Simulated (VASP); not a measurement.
A (110) film of ZnSe (zinc blende) is held to a substrate: the a axis is strained and b keeps its length, while the normal axis and the ions relax (no surfaces; a periodic cell). The unstrained cell:

```
ZnSe
1.0
    5.56185     0.00000     0.00000
    0.00000     3.94310     0.00000
    0.00000     0.00000     3.94310
Zn Se
2 2
Direct
  0.00000   0.00000   0.00000
  0.50000   0.50000   0.50000
  0.25000   0.00000   0.50000
  0.75000   0.50000   0.00000
```

These are LDA (Ceperley-Alder, Perdew-Zunger), VASP's LDA PAW potentials (set 64) (plane waves; VASP) values and carry that method's errors. The films relaxed at 500 eV, and energies and bands are at 400 eV on a 4×6×6 Γ-centred mesh. The normal strain counts from the bulk cell relaxed at the lower cut-off (400 eV, 4×5×5 mesh). That cell came out slightly off cubic, with a a little shorter than √2 b, which is a numerical artefact: it shifts the normal strains upwards and accounts for much of the energy difference between compression and tension. Gaps come from mesh and path in this cell's own zone, into which the crystal's zone is folded, and 0.00 means none. mBJ runs use the same cells.

| strain along a (%) | strain along the normal (%) | E over the lowest row (meV/atom) | gap, LDA (eV) | gap, mBJ (eV) |
|---|---|---|---|---|
| -2 | ? | ? | ? | ? |
| -1 | +0.65 | 0.4 | 1.25 | 2.95 |
| +1 | -0.28 | 0.0 | 1.23 | 2.92 |
| +2 | ? | ? | ? | ? |

**Question.** Fill in the missing entries.

**Answer.** 
- -2, strain along the normal (%): +1.13
- -2, E over the lowest row (meV/atom): 1.9
- -2, gap, LDA (eV): 1.24
- -2, gap, mBJ (eV): 2.94
- +2, strain along the normal (%): -0.72
- +2, E over the lowest row (meV/atom): 1.2
- +2, gap, LDA (eV): 1.17
- +2, gap, mBJ (eV): 2.87

Runs of the series that failed, ran out of time, didn't relax or are held back are left out.

The compound is ZnSe in the zinc blende structure.
